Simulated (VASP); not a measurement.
```yaml
crystal:
  lattice:
    - [0.00000, 3.08251, 3.08251]
    - [3.08251, 0.00000, 3.08251]
    - [3.08251, 3.08251, 0.00000]
  atoms:
    - { symbol: Os, position: [0.00000, 0.00000, 0.00000] }
    - { symbol: Ge, position: [0.25000, 0.25000, 0.25000] }
    - { symbol: Ge, position: [0.75000, 0.75000, 0.75000] }
```

The base run (VASP): PBE GGA, plane waves, VASP's PBE PAW potentials (set 64). Settings: 400 eV cut-off, 8×8×8 Γ-centred mesh, first-order Methfessel-Paxton smearing of 0.10 eV, potentials Os Ge_d.

The base run took about 40 core-seconds. Times come from single runs on busy shared machines, so they are rough: good to a factor of about 2.

Pressures at a finite cut-off, 400 eV in the base run, hold a Pulay part. The rows that change only ENCUT show how far the pressure moves with the cut-off.

```tsv
setting	cost over the base run	electronic steps	bands	pressure (GPa)
ENCUT = 520, POTCAR Os Ge (PBE.64 set)	within a factor of 2	13	12	-10.49
base run	reference	14	22	-10.91
ENCUT = 520	within a factor of 2	14	22	-10.66
ENCUT = 520, POTCAR Os_pv Ge_d (PBE.64 set)	within a factor of 2	14	25	-10.60
ENCUT = 800	about 2 times	12	22	-10.66
ENCUT = 800, POTCAR Os Ge_h (PBE.64 set)	[?]	14	22	[?]
```

Q: Some entries are withheld; supply them.

A: 
- ENCUT = 800, POTCAR Os Ge_h (PBE.64 set), cost over the base run: about 3 times
- ENCUT = 800, POTCAR Os Ge_h (PBE.64 set), pressure (GPa): -10.48

Left out are runs that failed, have no time on record or changed the cell.

The structure was generated: Ge2Os was put into the fluorite type (Fm-3m), which need not be its known phase. The cell was not relaxed at this level.
